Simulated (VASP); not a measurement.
VASP ran on this input.

### POSCAR
```
SnSe
1
    2.1072097746    -5.7657124951    -0.0000000000
    2.1072097746     5.7657124951     0.0000000000
    0.0000000000     0.0000000000     4.2020275875
Sn Se
2 2
Direct
  0.1229669575   0.8770330425   0.2500000000
  0.8770330425   0.1229669575   0.7500000000
  0.3589071684   0.6410928316   0.2500000000
  0.6410928316   0.3589071684   0.7500000000
```

### INCAR
```
GGA = PS
NELM = 100   ! most electronic steps
ALGO = Normal
LWAVE = .False.
ENCUT = 400   ! plane-wave cut-off (eV)
PREC = Accurate
LMAXMIX = 4   ! l cut-off of mixed one-centre charges
ISIF = 2   ! forces and stress, cell fixed
LORBIT = 11
LASPH = .True.   ! aspherical one-centre terms
ISMEAR = -5   ! tetrahedra, Bloechl
SYSTEM = SnSe
NEDOS = 601   ! DOS grid
LREAL = .False.
LCHARG = .True.
EDIFF = 1E-7   ! SCF stop (eV)
```

File KPOINTS:
```
Automatic
0
Gamma
  6 6 6
0 0 0
```

POTCAR, in this order: Sn_d Se (PBE.64 set). Program: vasp_std.

Write an equivalent input for Quantum ESPRESSO's pw.x.

One equivalent input (not run):
```
&CONTROL
  calculation = 'scf'
  pseudo_dir = './pseudo'
  outdir = './out'
  tprnfor = .true.
  tstress = .true.
/
&SYSTEM
  ibrav = 0
  nat = 4
  ntyp = 2
  ecutwfc = 86
  occupations = 'tetrahedra'
  input_dft = 'pbesol'
/
&ELECTRONS
  conv_thr = 7.3e-09
  electron_maxstep = 100
/
ATOMIC_SPECIES
  Sn 118.710 Sn.upf
  Se 78.971 Se.upf
CELL_PARAMETERS angstrom
     2.1072098   -5.7657125   -0.0000000
     2.1072098    5.7657125    0.0000000
     0.0000000    0.0000000    4.2020276
ATOMIC_POSITIONS crystal
  Sn   0.1229670  0.8770330  0.2500000
  Sn   0.8770330  0.1229670  0.7500000
  Se   0.3589072  0.6410928  0.2500000
  Se   0.6410928  0.3589072  0.7500000
K_POINTS automatic
  6 6 6 0 0 0
```
What does not carry over: the potentials are each code's own (VASP's PAW set, PseudoDojo norm-conserving files in pw.x), so ENCUT and ecutwfc are chosen apart and not converted; conv_thr bounds pw.x's estimated SCF error, while EDIFF bounds the energy change between steps.

The structure comes from a computed database's SnSe entry (Cmcm); how it stands against other phases isn't given here. It was relaxed first, which changed the volume by -7 %.
